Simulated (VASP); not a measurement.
These are PBE GGA, VASP's PBE PAW potentials (set 64) (plane waves; VASP) values and carry that method's errors.

The input files of a VASP run:

INCAR:
```
# general
SYSTEM =CsGeI3
PREC   =Accurate
ENCUT  =400
LREAL  =.FALSE.
LASPH  =.TRUE.

# electronic loop
EDIFF  =1E-6
NELM   =100
ALGO   =Normal
LMAXMIX=4

# smearing
ISMEAR =0
SIGMA  =0.05

# functional
GGA    =PE

# ions
IBRION =2
NSW    =60
ISIF   =3
EDIFFG =-0.02

# output
LWAVE  =.FALSE.
LCHARG =.FALSE.
```

KPOINTS:
```
Regular mesh
0
gamma
  4 4 4
```

### POSCAR
```
CsGeI3
1
    4.2603256096     2.4597006577     3.6971317372
   -4.2603256096     2.4597006577     3.6971317372
   -0.0000000000    -4.9194002516     3.6971317059
I Cs Ge
3 1 1
Direct
  0.5047411278   0.9964718031   0.5047411278
  0.5047411278   0.5047411278   0.9964718031
  0.9964718031   0.5047411278   0.5047411278
  0.0104864523   0.0104864523   0.0104864523
  0.5455894889   0.5455894889   0.5455894889
```

POTCAR, in this order: I Cs_sv Ge_d (PBE.64 set). Program: vasp_std.

Output of the run:

### OSZICAR
```
       N       E                     dE             d eps       ncg     rms          rms(c)
DAV:   1     0.334545139184E+03    0.33455E+03   -0.16428E+04   728   0.164E+03
DAV:   2     0.369817684696E+02   -0.29756E+03   -0.29142E+03   792   0.363E+02
DAV:   3    -0.121064683370E+02   -0.49088E+02   -0.48342E+02   794   0.134E+02
DAV:   4    -0.142859201059E+02   -0.21795E+01   -0.21758E+01   864   0.332E+01
DAV:   5    -0.143538510386E+02   -0.67931E-01   -0.67920E-01  1062   0.588E+00    0.460E+00
DAV:   6    -0.141572679298E+02    0.19658E+00   -0.37509E-01   884   0.367E+00    0.316E+00
DAV:   7    -0.141477570755E+02    0.95109E-02   -0.22606E-01   828   0.203E+00    0.105E+00
DAV:   8    -0.141499204605E+02   -0.21634E-02   -0.29486E-02   794   0.134E+00    0.298E-01
DAV:   9    -0.141507238646E+02   -0.80340E-03   -0.35064E-03   822   0.491E-01    0.777E-02
DAV:  10    -0.141508677275E+02   -0.14386E-03   -0.36092E-04   798   0.114E-01    0.480E-02
DAV:  11    -0.141509685778E+02   -0.10085E-03   -0.24928E-04   788   0.865E-02    0.247E-02
DAV:  12    -0.141509684828E+02    0.95030E-07   -0.18827E-05   872   0.262E-02    0.131E-02
DAV:  13    -0.141509682345E+02    0.24827E-06   -0.18595E-06   624   0.930E-03
   1 F= -.14150968E+02 E0= -.14150968E+02  d E =-.141510E+02
```

### OUTCAR
```
------------------------ aborting loop because EDIFF is reached ----------------------------------------
  FORCE on cell =-STRESS in cart. coord.  units (eV):
  Direction    XX          YY          ZZ          XY          YZ          ZX
  --------------------------------------------------------------------------------------
  Total       -0.0119016     -0.0119016     -0.0748156      0.0000000     -0.0000000     -0.0000000
  in kB       -0.0820305     -0.0820305     -0.5156578      0.0000000     -0.0000000     -0.0000000
  external PRESSURE =      -0.2265730 kB  Pullay stress =       0.0000000 kB
  volume of cell :      232.46
      direct lattice vectors                 reciprocal lattice vectors
     4.260325610  2.459700658  3.697131737     0.117361922  0.067758932  0.090159976
    -4.260325610  2.459700658  3.697131737    -0.117361922  0.067758932  0.090159976
     0.000000000 -4.919400252  3.697131706     0.000000000 -0.135517865  0.090159996
 POSITION                                       TOTAL-FORCE (eV/Angst)
 -----------------------------------------------------------------------------------
     -2.09493      1.20951      7.41628        -0.004936      0.002850     -0.008939
      0.00000     -2.41902      7.41628        -0.000000     -0.005700     -0.008939
      2.09493      1.20951      7.41628         0.004936      0.002850     -0.008939
      0.00000      0.00000      0.11631        -0.000000      0.000000      0.007260
      0.00000      0.00000      6.05135        -0.000000      0.000000      0.019557
 -----------------------------------------------------------------------------------
    total drift:                               -0.000000      0.000006     -0.000886
  FREE ENERGIE OF THE ION-ELECTRON SYSTEM (eV)
  ---------------------------------------------------
  free  energy   TOTEN  =       -14.1509682345 eV

  energy  without entropy=      -14.1509682345  energy(sigma->0) =      -14.15096823

 reached required accuracy - stopping structural energy minimisation
```
(Selected blocks of OUTCAR.)

The structure comes from a measured CsGeI3 entry (R3m) of the Crystallography Open Database, whose conditions weren't checked. It was relaxed first, which changed the volume by +9 %. The start is the result of an earlier pass.
